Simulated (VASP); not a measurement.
# Which face does Pt expose?

Aim: compare the low-index faces of Pt at one level of theory.

Calculated with VASP 6.6.1; PBEsol; plane waves and PAW (Pt).

### Step 1. The structure

It takes space group Fm-3m (No. 225, cubic). The conventional cell has a = 3.920 Å, b = 3.920 Å, c = 3.920 Å, α = 90.00°, β = 90.00°, γ = 90.00°. Nearest to Pt lie 12 Pt at 2.77 Å.

Structure file:

```xyz
1
Lattice="0.0000 1.9600 1.9600 1.9600 0.0000 1.9600 1.9600 1.9600 0.0000" Properties=species:S:1:pos:R:3 pbc="T T T"
Pt    0.0000    0.0000    0.0000
```

### Step 2. The bulk reference, job relaxation, k-mesh 17×17×17

The bulk crystal is relaxed first, so that the slabs are cut at this functional's lattice.

Contents of INCAR:

```
SYSTEM = Pt
PREC = Accurate
ENCUT = 420
EDIFF = 1E-06
NELM = 120
ISMEAR = 1
SIGMA = 0.15
LREAL = .FALSE.
ALGO = Normal
GGA = PS
NBANDS = 11
LORBIT = 11
LWAVE = .FALSE.
LCHARG = .FALSE.
KPAR = 4
IBRION = 2
NSW = 30
ISIF = 3
EDIFFG = -0.01
POTIM = 0.4
```

Contents of POSCAR:

```
Pt
1.0
    0.0000000000      1.9600000000      1.9600000000
    1.9600000000      0.0000000000      1.9600000000
    1.9600000000      1.9600000000      0.0000000000
Pt
1
Direct
    0.0000000000      0.0000000000      0.0000000000
```

Contents of KPOINTS:

```
Automatic mesh
0
Gamma
17 17 17
0 0 0
```

PAW data sets: Pt (PBE family, release 64).

Command:

```sh
> mpirun -np 4 vasp_std
```

Log:

```text
[banner, memory and clock lines left out]
running    4 mpi-ranks, on    1 nodes
 distrk:  each k-point on    1 cores,    4 groups
 distr:  one band on    1 cores,    1 groups

 POSCAR found type information on POSCAR Pt
 POSCAR found :  1 types and       1 ions
|                                                                             |
|               ----> ADVICE to this user running VASP <----                  |
|                                                                             |
|     You enforced a specific xc type in the INCAR file but a different       |
|     [... a line on the potential file left out ...]
|     I HOPE YOU KNOW WHAT YOU ARE DOING!                                     |
|                                                                             |

 LDA part: xc-table for (Slater+PW92), standard interpolation
 POSCAR, INCAR and KPOINTS ok, starting setup
 FFT: planning ... GRIDC
 FFT: planning ... GRID_SOFT
 FFT: planning ... GRID
 WAVECAR not read
 entering main loop
       N       E                     dE             d eps       ncg     rms          rms(c)
DAV:   1     0.307360216704E+02    0.30736E+02   -0.46411E+03  3857   0.696E+02
DAV:   2    -0.697388491560E+01   -0.37710E+02   -0.35984E+02  4197   0.157E+02
DAV:   3    -0.741657676811E+01   -0.44269E+00   -0.44047E+00  4209   0.160E+01
DAV:   4    -0.741828629854E+01   -0.17095E-02   -0.17094E-02  4182   0.118E+00
DAV:   5    -0.741829972018E+01   -0.13422E-04   -0.13421E-04  4263   0.963E-02    0.134E+01
DAV:   6    -0.701515929946E+01    0.40314E+00   -0.92604E-01  3918   0.759E+00    0.680E+00
DAV:   7    -0.697011598957E+01    0.45043E-01   -0.16218E-01  4164   0.306E+00    0.255E+00
DAV:   8    -0.696611375425E+01    0.40022E-02   -0.66423E-03  3993   0.736E-01    0.673E-01
DAV:   9    -0.696581813328E+01    0.29562E-03   -0.22666E-04  4047   0.137E-01    0.359E-02
DAV:  10    -0.696582231648E+01   -0.41832E-05   -0.41530E-06  4578   0.143E-02    0.681E-03
DAV:  11    -0.696582253421E+01   -0.21774E-06   -0.46087E-08  2223   0.195E-03
   1 F= -.69658225E+01 E0= -.69652694E+01  d E =-.696582E+01
 curvature:   0.00 expect dE= 0.000E+00 dE for cont linesearch  0.000E+00
 trial: gam= 0.00000 g(F)=  0.000E+00 g(S)=  0.701E-03 ort = 0.000E+00 (trialstep = 0.100E+01)
 search vector abs. value=  0.701E-03
 bond charge predicted
       N       E                     dE             d eps       ncg     rms          rms(c)
DAV:   1    -0.697238819421E+01   -0.65659E-02   -0.14378E-01  3774   0.354E+00    0.597E-01
DAV:   2    -0.696579418820E+01    0.65940E-02   -0.17476E-02  3780   0.101E+00    0.228E-01
DAV:   3    -0.696540121423E+01    0.39297E-03   -0.18252E-03  4178   0.309E-01    0.118E-01
DAV:   4    -0.696543004172E+01   -0.28827E-04   -0.78393E-05  4044   0.602E-02    0.935E-03
DAV:   5    -0.696542919885E+01    0.84287E-06   -0.20981E-06  4123   0.127E-02
   2 F= -.69654292E+01 E0= -.69648797E+01  d E =0.393335E-03
 trial-energy change:    0.000393  1 .order    0.000399   -0.000701    0.001500
 step:   0.3221(harm=  0.3186)  dis= 0.00000  next Energy=    -6.965936 (dE=-0.113E-03)
 bond charge predicted
       N       E                     dE             d eps       ncg     rms          rms(c)
DAV:   1    -0.696916834354E+01   -0.37383E-02   -0.65949E-02  3768   0.240E+00    0.395E-01
DAV:   2    -0.696610363285E+01    0.30647E-02   -0.83115E-03  3765   0.692E-01    0.161E-01
DAV:   3    -0.696593171744E+01    0.17192E-03   -0.76980E-04  4173   0.200E-01    0.867E-02
DAV:   4    -0.696593835954E+01   -0.66421E-05   -0.31637E-05  4040   0.364E-02    0.298E-03
DAV:   5    -0.696593835825E+01    0.12880E-08   -0.44481E-07  3790   0.525E-03
   3 F= -.69659384E+01 E0= -.69653863E+01  d E =-.115824E-03
 curvature:  -0.16 expect dE=-0.621E-07 dE for cont linesearch -0.621E-07
 trial: gam= 0.00000 g(F)=  0.820E-64 g(S)=  0.390E-06 ort =-0.165E-04 (trialstep = 0.864E+00)
 search vector abs. value=  0.390E-06
 reached required accuracy - stopping structural energy minimisation
```

It took 10 s on 4 MPI ranks of AMD EPYC 7R43, shared host; peak memory 0.47 GiB; 39 s of CPU time.

The logs omit lines about the potential files and the build; timing stands in the text.

Parts of OUTCAR (step 2):

```text
ion  position               nearest neighbor table
   1  0.000  0.000  0.000-

  LATTYP: Found a face centered cubic cell.
 ALAT       =     3.9200000000

 Subroutine GETGRP returns: Found 48 space group operations
 (whereof 48 operations were pure point group operations)

The static configuration has the point symmetry O_h .

 Found    165 irreducible k-points:

   k-points           NKPTS =    165   k-points in BZ     NKDIM =    165   number of bands    NBANDS=     11

   dimension x,y,z NGX =    20 NGY =   20 NGZ =   20
   dimension x,y,z NGXF=    40 NGYF=   40 NGZF=   40

   ENCUT  =  420.0 eV  30.87 Ry    5.56 a.u.   4.63  4.63  4.63*2*pi/ulx,y,z

   NELECT =      10.0000    total number of electrons

 k-points in reciprocal lattice and weights: Automatic mesh
   0.00000000  0.00000000  0.00000000       0.000
   0.05882353  0.00000000  0.00000000       0.002
   0.11764706  0.00000000  0.00000000       0.002
   0.17647059  0.00000000  0.00000000       0.002
   0.23529412  0.00000000  0.00000000       0.002
   0.29411765  0.00000000  0.00000000       0.002
   0.35294118  0.00000000  0.00000000       0.002
   0.41176471  0.00000000  0.00000000       0.002
   0.47058824  0.00000000  0.00000000       0.002
[...]
-0.29411765  0.47058824  0.17647059       0.005
  -0.29411765  0.47058824  0.23529412       0.005

 average (electrostatic) potential at core
       1 -62.7529

 E-fermi :  11.1710

 k-point     1 :       0.0000    0.0000    0.0000
  band No.  band energies     occupation
    ...
      2       7.3461      2.00000
      3       7.3461      2.00000
      4       7.3461      2.00000
      5       9.5492      2.00000
      6       9.5492      2.00000
      7      25.7924      0.00000
      8      30.7752      0.00000
      9      30.7752      0.00000
     10      30.7752      0.00000
     11      36.0890      0.00000

 k-point     2 :       0.0588    0.0000    0.0000
  band No.  band energies     occupation
    ...
      2       7.2824      2.00000
      3       7.4023      2.00000
      4       7.4023      2.00000
      5       9.5172      2.00000
      6       9.5172      2.00000
      7      26.0122      0.00000
      8      30.0295      0.00000
      9      30.9915      0.00000
     10      30.9915      0.00000
     11      36.9120      0.00000

 k-point     3 :       0.1176    0.0000    0.0000
  band No.  band energies     occupation
    ...
      2       7.1220      2.00000
      3       7.5468      2.00000
      4       7.5468      2.00000
      5       9.4520      2.00000
      6       9.4520      2.00000
      7      26.6037      0.00000
      8      28.5083      0.00000
      9      31.6181      0.00000
     10      31.6181      0.00000
     11      37.5959      0.00000

  Total        0.0018356      0.0018356      0.0018356      0.0000000      0.0000000     -0.0000000
  in kB        0.1958584      0.1958584      0.1958584      0.0000000      0.0000000     -0.0000000
  external PRESSURE =       0.1958584 kB  Pullay stress =       0.0000000 kB

  energy-cutoff  :      420.00
  volume of cell :       15.02
      direct lattice vectors                 reciprocal lattice vectors
     0.000000000  1.958103475  1.958103475    -0.255349120  0.255349120  0.255349120
     1.958103475 -0.000000000  1.958103475     0.255349120 -0.255349120  0.255349120
     1.958103475  1.958103475 -0.000000000     0.255349120  0.255349120 -0.255349120

 POSITION                                       TOTAL-FORCE (eV/Angst)
 -----------------------------------------------------------------------------------
      0.00000      0.00000      0.00000        -0.000000      0.000000     -0.000000
 -----------------------------------------------------------------------------------
    total drift:                               -0.000000     -0.000000     -0.000000

  FREE ENERGIE OF THE ION-ELECTRON SYSTEM (eV)
  ---------------------------------------------------
  free  energy   TOTEN  =        -6.9659383583 eV

  energy  without entropy=       -6.9642821362  energy(sigma->0) =       -6.96538628

 reached required accuracy - stopping structural energy minimisation

 total charge
# of ion       s       p       d       tot
------------------------------------------
    1        0.635   0.620   8.039   9.294

[... 3 further parts left out ...]
```

The PAW data sets were made with PBE, which is usual practice but a small mismatch for other functionals. The run keeps the 48 symmetry operations of its start, so it cannot find a distortion of lower symmetry.

Little changed from the start: no atom moved by 0.005 Å and no cell edge by 0.1 %.

This step gave:

```
electronic cycles       : 21
electrons               : 10
free energy (TOTEN)     : -6.966 eV
energy at zero smearing : -6.965 eV
Fermi energy            : 11.17 eV
metallic                : yes
```

The run ended after 3 ionic steps, 0.000 eV below its first step, once forces and stress met EDIFFG = -0.01.

Energy at zero smearing: -6.96539 eV.

### Step 3. The bulk reference, job self-consistent run, k-mesh 20×20×20

Contents of INCAR:

```
SYSTEM = Pt
PREC = Normal
ENCUT = 320
EDIFF = 1E-06
NELM = 120
ISMEAR = 1
SIGMA = 0.15
LREAL = .FALSE.
ALGO = Fast
GGA = PS
NBANDS = 11
LORBIT = 11
LWAVE = .FALSE.
LCHARG = .FALSE.
KPAR = 4
```

Contents of POSCAR:

```
Pt
1.0
    0.0000000000      1.9581034749      1.9581034749
    1.9581034749      0.0000000000      1.9581034749
    1.9581034749      1.9581034749      0.0000000000
Pt
1
Direct
    0.0000000000      0.0000000000      0.0000000000
```

Contents of KPOINTS:

```
Automatic mesh
0
Gamma
20 20 20
0 0 0
```

Command:

```sh
> mpirun -np 4 vasp_std
```

Log:

```text
[banner, memory and clock lines left out]
running    4 mpi-ranks, on    1 nodes
 distrk:  each k-point on    1 cores,    4 groups
 distr:  one band on    1 cores,    1 groups

 POSCAR found type information on POSCAR Pt
 POSCAR found :  1 types and       1 ions
 [... a notice as in an earlier step ...]

 LDA part: xc-table for (Slater+PW92), standard interpolation
 POSCAR, INCAR and KPOINTS ok, starting setup
 FFT: planning ... GRIDC
 FFT: planning ... GRID_SOFT
 FFT: planning ... GRID
 WAVECAR not read
 entering main loop
       N       E                     dE             d eps       ncg     rms          rms(c)
DAV:   1     0.193727351436E+02    0.19373E+02   -0.40178E+03  6761   0.547E+02
DAV:   2    -0.715833044086E+01   -0.26531E+02   -0.25463E+02  6534   0.129E+02
DAV:   3    -0.741598823501E+01   -0.25766E+00   -0.25628E+00  6562   0.116E+01
DAV:   4    -0.741697925574E+01   -0.99102E-03   -0.99096E-03  6484   0.857E-01
DAV:   5    -0.741698690613E+01   -0.76504E-05   -0.76492E-05  6600   0.694E-02    0.134E+01
RMM:   6    -0.701524821309E+01    0.40174E+00   -0.40086E-01  5670   0.533E+00    0.689E+00
RMM:   7    -0.697131248031E+01    0.43936E-01   -0.74466E-02  5947   0.245E+00    0.256E+00
RMM:   8    -0.696744407457E+01    0.38684E-02   -0.83059E-03  5975   0.767E-01    0.652E-01
RMM:   9    -0.696711467126E+01    0.32940E-03   -0.84829E-04  6462   0.239E-01    0.447E-02
RMM:  10    -0.696713073390E+01   -0.16063E-04   -0.13727E-04  6491   0.793E-02    0.529E-02
RMM:  11    -0.696713168478E+01   -0.95088E-06   -0.17592E-05  6607   0.284E-02    0.161E-02
RMM:  12    -0.696713184161E+01   -0.15684E-06   -0.68645E-06  6045   0.203E-02
   1 F= -.69671318E+01 E0= -.69671754E+01  d E =0.130757E-03
```

Run time: 3.4 s. Hardware: 4 MPI ranks; peak memory 0.35 GiB.

OUTCAR, selected parts (step 3):

```text
  LATTYP: Found a face centered cubic cell.
 ALAT       =     3.9162069498

The static configuration has the point symmetry O_h .

 Found    256 irreducible k-points:

   k-points           NKPTS =    256   k-points in BZ     NKDIM =    256   number of bands    NBANDS=     11

   dimension x,y,z NGX =    12 NGY =   12 NGZ =   12
   dimension x,y,z NGXF=    24 NGYF=   24 NGZF=   24

   ENCUT  =  320.0 eV  23.52 Ry    4.85 a.u.   4.04  4.04  4.04*2*pi/ulx,y,z

   NELECT =      10.0000    total number of electrons

 E-fermi :  11.1883

 k-point     1 :       0.0000    0.0000    0.0000
  band No.  band energies     occupation
    ...
      2       7.3512      2.00000
      3       7.3512      2.00000
      4       7.3512      2.00000
      5       9.5540      2.00000
      6       9.5540      2.00000
      7      25.7923      0.00000
      8      30.7740      0.00000
      9      30.7740      0.00000
     10      30.7740      0.00000
     11      36.0900      0.00000

 k-point     2 :       0.0500    0.0000    0.0000
  band No.  band energies     occupation
    ...
      2       7.3049      2.00000
      3       7.3924      2.00000
      4       7.3924      2.00000
      5       9.5304      2.00000
      6       9.5304      2.00000
      7      25.9524      0.00000
      8      30.2148      0.00000
      9      30.9307      0.00000
     10      30.9307      0.00000
     11      36.7126      0.00000

  Total       -0.0931368     -0.0931368     -0.0931368     -0.0000000      0.0000000      0.0000000
  in kB       -9.9379066     -9.9379066     -9.9379066     -0.0000000      0.0000000      0.0000000
  external PRESSURE =      -9.9379066 kB  Pullay stress =       0.0000000 kB

  energy-cutoff  :      320.00
  volume of cell :       15.02
      direct lattice vectors                 reciprocal lattice vectors
     0.000000000  1.958103475  1.958103475    -0.255349120  0.255349120  0.255349120
     1.958103475  0.000000000  1.958103475     0.255349120 -0.255349120  0.255349120
     1.958103475  1.958103475  0.000000000     0.255349120  0.255349120 -0.255349120

 POSITION                                       TOTAL-FORCE (eV/Angst)
 -----------------------------------------------------------------------------------
      0.00000      0.00000      0.00000         0.000000     -0.000000     -0.000000
 -----------------------------------------------------------------------------------
    total drift:                               -0.000000     -0.000000      0.000000

  FREE ENERGIE OF THE ION-ELECTRON SYSTEM (eV)
  ---------------------------------------------------
  free  energy   TOTEN  =        -6.9671318416 eV

  energy  without entropy=       -6.9672625986  energy(sigma->0) =       -6.96717543

 total charge
# of ion       s       p       d       tot
------------------------------------------
    1        0.635   0.621   8.035   9.291

[... 2 parts as in an earlier step ...]

[... 6 further parts left out ...]
```

Numbers from this step:

```yaml
electronic_cycles: 12
free_energy_toten: -6.967 eV
fermi_energy: 11.19 eV
```

Energy at zero smearing: -6.96718 eV.

The run ends at a pressure of -0.99 GPa.

(Part 1 of 5 ends here.)

[Lines on the potential files, build, host, timing and source positions are cut from VASP's logs without a mark.]

[Logs are printed without paths, hosts, clocks, repeated set-up lines and the standing remarks that a program may print on its own settings, such as how far it seeks lower states.]

[Hosts, paths, dates, database ids (printed as entryN), source tags and the programs' standing remarks are cut or masked in the printed files.]

[Runs that stopped without an error message from VASP are left out.]

[In band tables of VASP the shares of atoms and orbitals are scaled to a sum of 1 inside the atoms' spheres.]
